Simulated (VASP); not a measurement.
A 71-atom supercell of GaN (wurtzite) holds O on the N site with a neighbouring Ga vacancy in charge state +1. Its atoms are relaxed with PBE twice, with the total moment held at 1 and at 3 μB. Each structure then gets a single HSE06 run at fixed atoms, in which forces of up to 0.51 eV/Å (1 μB) and 0.75 eV/Å (3 μB) remain. Calculation: HSE06 screened hybrid, VASP's PBE PAW potentials (set 64) (plane waves; VASP). Numerical set-up: PREC = Normal, LREAL = Auto, ISYM = 0, NELECT = 285.0, EDIFF = 1E-5, 400 eV cut-off, 1×1×1 Γ-centred mesh, Gaussian smearing of 0.050 eV, potentials Ga N O.

The cell is charged, with a uniform compensating background. The supercell is sampled at Γ alone, which is coarse: total energies, pressure and levels can be off, energies of defects by several tenths of an eV. Both runs set the same small starting moment on every atom. For 1 μB, no arrangement with antiparallel moments on different atoms was set, and one could lie lower.

Q: Which of these two HSE06 runs lies lower, and by how much?

A: The state with 3 μB lies lower, by 1.00 eV.

The cell is a supercell with a defect, built from GaN (wurtzite). The cell's shape comes from a PBE relaxation.
